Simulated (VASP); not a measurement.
# P₄: constrained molecular dynamics

P₄, molecule in box, 4 atoms in the cell. PBE, constrained or biased molecular dynamics; PAW potentials P (PBE set).

Held coordinates: R 1 3.

## Input

INCAR:
```
SYSTEM = P
PREC = Normal
EDIFF = 1E-5
LREAL = .FALSE.
ALGO = Normal
NELMIN = 4
ISYM = 0
LWAVE = .FALSE.
LCHARG = .FALSE.
IBRION = 0
ISIF = 2
TEBEG = 300
POTIM = 1.0
RANDOM_SEED = 128538 0 0
ENCUT = 260
ISMEAR = 0
SIGMA = 0.02
MDALGO = 2
SMASS = 0
LBLUEOUT = .TRUE.
NSW = 40
```

KPOINTS:
```
k-points
0
Gamma
  1 1 1
```

ICONST:
```
R 1 3 0
R 1 4 7
A 3 1 4 7
M 1 3 4 7
P 1 3 1 4 7
W 1 3 2.62 9 14 7
cX 1 7
X 3 7
```

POSCAR:
```
P
1.0
    8.5000000000      0.0000000000      0.0000000000
    0.0000000000      8.5000000000      0.0000000000
    0.0000000000      0.0000000000      8.0000000000
P
4
Direct
    0.3811941200      0.4888117600      0.6168250000
    0.6188058800      0.5134941100      0.5163625000
    0.4447000000      0.3721411700      0.3831750000
    0.4211588200      0.6278588300      0.3912500000
```

Commands:
```
cat potpaw_PBE.64/P/POTCAR > POTCAR
mpirun -np 1 vasp_gam > vasp.out
```

## Result

- Mean force dA/dxi (eV per unit): -0.26

The thermostat is set to 300 K; after its first fifth the run averages 332 K.

The constraints are off by 5.0e-06 at most, with SHAKETOL = 1e-05.

ICONST:
```
R 1 3 0
R 1 4 7
A 3 1 4 7
M 1 3 4 7
P 1 3 1 4 7
W 1 3 2.62 9 14 7
cX 1 7
X 3 7
```

REPORT:
```
MDALGO =   2
               SCALING =       0
                 CNEXP =     9.000   14.000
           EQUI_REGIME =      0
          SHAKEMAXITER =      1000
              SHAKETOL =   0.100000E-04
          SHAKETOLSOFT =   0.100000E-04
              SHAKESCA =    2.00000000
           RANDOM_SEED =            128538                0                0

   original number of atomic DOF:          9
   number of independent constraints:      1
   number of active DOF:                   8

========================================
         MD step No.       1
========================================

  Atomic velocities initialized by STEP_tb

  >Monit_coord
   mc> R          2.18377
   mc> A          1.04719
   mc> M          1.89120
   mc> P          0.99999
   mc> W          0.87413
   mc> cX         3.24015
   mc> X          0.44470

  SHAKE converged in   11 steps

  >Const_coord
   cc> R    2.18375   2.18375 -0.372048E-05

  >Blue_moon
        lambda        |z|^(-1/2)    GkT           |z|^(-1/2)*(lambda+GkT)
   b_m>  0.610917E+01  0.393535E+01 -0.558173E-14  0.240418E+02

  >Energies
                    E_tot             E_pot             E_kin               EPS                ES
[... 57 lines left out ...]
   mc> M          1.90182
   mc> P          0.98655
   mc> W          0.87412
   mc> cX         3.26107
   mc> X          0.43218

  SHAKE converged in    7 steps

  >Const_coord
   cc> R    2.18375   2.18375  0.328576E-05

  >Blue_moon
        lambda        |z|^(-1/2)    GkT           |z|^(-1/2)*(lambda+GkT)
   b_m> -0.332266E+00  0.393535E+01 -0.123632E-14 -0.130758E+01

  >Energies
                    E_tot             E_pot             E_kin               EPS                ES
   e_b>   -0.20875037E+02   -0.20990278E+02    0.14977384E+00    0.13808074E-01   -0.48271046E-01

  >Temperature
               T_sim     T_inst
   tmprt>    300.000    434.511

  >Thermostat:
           s(n+1) sdot(n+1)      s(n)   sdot(n)        Qs
   s_b>  -0.19296   0.04261  -0.23340   0.03827   0.00252

           RANDOM_SEED =            128538               24                0
```

Limits: the run is only 0.04 ps long, so its averages are rough.

VASP 6.6.1 took 33 s on 1 core (Intel Xeon Platinum 8488C (Sapphire Rapids)), a shared host.
